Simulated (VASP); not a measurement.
# GdPt$_{2}$Si$_{2}$ (space group I4/mmm): computed properties

Method: PBEsol GGA, VASP's PBE PAW potentials (set 64) (plane waves; VASP).

```json
{
  "space_group": "I4/mmm (139)",
  "cell": "a = b = 4.2296 Å, c = 9.7550 Å, α = β = γ = 90.00°",
  "volume_per_atom": "17.45 Å³/atom",
  "band gap (over mesh and band path)": "none (metal, semimetal or under 0.01 eV)",
  "cell_moment": "0.00 μB",
  "density": "11.49 g/cm³"
}
```

```yaml
crystal:
  lattice:
    - [-2.11480, 2.11480, 4.87752]
    - [2.11480, -2.11480, 4.87752]
    - [2.11480, 2.11480, -4.87752]
  atoms:
    - { symbol: Gd, position: [0.00000, 0.00000, 0.00000] }
    - { symbol: Si, position: [0.25000, 0.75000, 0.50000] }
    - { symbol: Si, position: [0.75000, 0.25000, 0.50000] }
    - { symbol: Pt, position: [0.63540, 0.63540, 0.00000] }
    - { symbol: Pt, position: [0.36460, 0.36460, 0.00000] }
```

The 4f electrons are frozen in the core of the lanthanide potential, so 4f levels, which can set the real gap, and their magnetism are missing. Unless said otherwise, spin-orbit coupling is left out, though it shifts the bands of the heavy elements here.

The structure comes from a computed database's GdPt2Si2 entry (I4/mmm); how it stands against other phases isn't given here. It was relaxed first. Symmetry was kept, so distortions that lower it aren't found.
